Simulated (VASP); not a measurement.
Level of theory: LDA (Ceperley-Alder, Perdew-Zunger), VASP's LDA PAW potentials (set 64) (plane waves; VASP 6.6.1).

A VASP calculation is set up with these files.

**POSCAR**
```
HfGe2
7.5020
  0.2542921887  -1.0000000000   0.0000000000
  0.2542921887   1.0000000000   0.0000000000
  0.0000000000   0.0000000000   0.5038389763
Hf Ge
2 4
Cart
  0.2542921887  -0.7880000000   0.1259597441
  0.2542921887   0.7880000000   0.3778792322
  0.2542921887   0.5000000000   0.1259597441
  0.2542921887  -0.5000000000   0.3778792322
  0.2542921887  -0.1180000000   0.1259597441
  0.2542921887   0.1180000000   0.3778792322
```

### KPOINTS_OPT
```
k-points along high-symmetry lines
5
Line-mode
Reciprocal
  0.000000   0.000000   0.000000 ! GAMMA
 -0.500000   0.500000   0.000000 ! Y

 -0.500000   0.500000   0.000000 ! Y
 -0.266166   0.733834   0.000000 ! C_0

  0.266166   0.266166   0.000000 ! SIGMA_0
  0.000000   0.000000   0.000000 ! GAMMA

  0.000000   0.000000   0.000000 ! GAMMA
  0.000000   0.000000   0.500000 ! Z

  0.000000   0.000000   0.500000 ! Z
  0.266166   0.266166   0.500000 ! A_0

 -0.266166   0.733834   0.500000 ! E_0
 -0.500000   0.500000   0.500000 ! T

 -0.500000   0.500000   0.500000 ! T
 -0.500000   0.500000   0.000000 ! Y

  0.000000   0.000000   0.000000 ! GAMMA
  0.000000   0.500000   0.000000 ! S

  0.000000   0.500000   0.000000 ! S
  0.000000   0.500000   0.500000 ! R

  0.000000   0.500000   0.500000 ! R
  0.000000   0.000000   0.500000 ! Z

  0.000000   0.000000   0.500000 ! Z
 -0.500000   0.500000   0.500000 ! T
```

### INCAR
```
SYSTEM = HfGe2
PREC = Accurate
ENCUT = 300
EDIFF = 1E-6
NELM = 100
ALGO = Normal
LREAL = .FALSE.
LASPH = .TRUE.
ISMEAR = -1
SIGMA = 0.136
LMAXMIX = 6
LWAVE = .FALSE.
LCHARG = .FALSE.
ISIF = 2
```

**KPOINTS**
```
Automatic mesh
0
Gamma
4 4 4
0 0 0
```

POTCAR, in this order: Hf_pv Ge_d (LDA.64 set). Program: vasp_std.

Problem. What will the output report for the number of irreducible k-points (NKPTS), largest plane-wave count, number of space-group operations, FFT grid (NGX, NGY, NGZ)?

Solution. 
| Item | Value |
|---|---|
| number of irreducible k-points (NKPTS) | 21 |
| largest plane-wave count | 1291 |
| number of space-group operations | 8 |
| FFT grid (NGX, NGY, NGZ) | 48 × 48 × 24 |

The structure comes from a measured HfGe2 entry of the Crystallography Open Database, whose conditions weren't checked. The cell was not relaxed at this level. The k-mesh is coarse (spacing up to 0.42 per Å, 2π included), so energies and other properties computed with it may not be converged; the counts above are simply set by the input.
